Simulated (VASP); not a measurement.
Output of a VASP run:

File OSZICAR:
```
       N       E                     dE             d eps       ncg     rms          rms(c)
DAV:   1     0.725134450071E+01    0.72513E+01   -0.41885E+03   464   0.928E+02
DAV:   2    -0.181463146268E+02   -0.25398E+02   -0.23594E+02   728   0.125E+02
DAV:   3    -0.185590161814E+02   -0.41270E+00   -0.40258E+00   544   0.179E+01
DAV:   4    -0.185610546083E+02   -0.20384E-02   -0.20384E-02   752   0.130E+00
DAV:   5    -0.185610555891E+02   -0.98081E-06   -0.98079E-06   536   0.186E-02    0.535E+00
DAV:   6    -0.175205536022E+02    0.10405E+01   -0.41533E+00   520   0.115E+01    0.215E+00
DAV:   7    -0.174644219933E+02    0.56132E-01   -0.15017E-01   608   0.314E+00    0.125E+00
DAV:   8    -0.174551911289E+02    0.92309E-02   -0.99936E-03   488   0.151E+00    0.142E-01
DAV:   9    -0.174552339359E+02   -0.42807E-04   -0.54824E-05   776   0.705E-02    0.113E-01
DAV:  10    -0.174552800409E+02   -0.46105E-04   -0.11415E-04   512   0.989E-02    0.103E-02
DAV:  11    -0.174552773789E+02    0.26619E-05   -0.31231E-05   576   0.316E-02    0.319E-03
DAV:  12    -0.174552771238E+02    0.25507E-06   -0.14506E-06   360   0.963E-03
   1 F= -.17455277E+02 E0= -.17455277E+02  d E =-.174553E+02
```

### OUTCAR
```
------------------------ aborting loop because EDIFF is reached ----------------------------------------
  FORCE on cell =-STRESS in cart. coord.  units (eV):
  Direction    XX          YY          ZZ          XY          YZ          ZX
  --------------------------------------------------------------------------------------
  Total        0.0390664      0.0390664      0.0390664     -0.0000000      0.0000000     -0.0000000
  in kB        3.0860005      3.0860005      3.0860005     -0.0000000      0.0000000     -0.0000000
  external PRESSURE =       3.0860005 kB  Pullay stress =       0.0000000 kB
  volume of cell :       20.28
      direct lattice vectors                 reciprocal lattice vectors
     0.000000000  2.164525448  2.164525448    -0.230997515  0.230997515  0.230997515
     2.164525448  0.000000000  2.164525448     0.230997515 -0.230997515  0.230997515
     2.164525448  2.164525448  0.000000000     0.230997515  0.230997515 -0.230997515
  FREE ENERGIE OF THE ION-ELECTRON SYSTEM (eV)
  ---------------------------------------------------
  free  energy   TOTEN  =       -17.4552771238 eV

  energy  without entropy=      -17.4552771238  energy(sigma->0) =      -17.45527712

 reached required accuracy - stopping structural energy minimisation
```
(Selected blocks of OUTCAR.)

POSCAR:
```
Be2C
1
   -0.0000000000     2.1645254480     2.1645254480
    2.1645254480     0.0000000000     2.1645254480
    2.1645254480     2.1645254480     0.0000000000
Be C
2 1
Direct
  0.2500000000   0.2500000000   0.2500000000
  0.7500000000   0.7500000000   0.7500000000
  0.0000000000   1.0000000000   1.0000000000
```

Task: Write an INCAR and KPOINTS that could have produced this output.

Result: Several could match; the one computed here: the input of the run itself, PBE GGA, plane waves, VASP's PBE PAW potentials (set 64).

KPOINTS:
```
Automatic mesh
0
Gamma
 8 8 8
```

INCAR:
```
! general
SYSTEM=Be2C
PREC  =Accurate
ENCUT =520
LREAL =.FALSE.
LASPH =.TRUE.

! electronic loop
EDIFF =1E-6
NELM  =100
ALGO  =Normal

! smearing
ISMEAR=0
SIGMA =0.05

! functional
GGA   =PE

! ions
IBRION=2
NSW   =60
ISIF  =3
EDIFFG=-0.02

! output
LWAVE =.FALSE.
LCHARG=.FALSE.
```

POTCAR, in this order: Be C (PBE.64 set). Program: vasp_std.

The compound is Be2C in the antifluorite structure. It was relaxed first. The start is the result of an earlier pass.
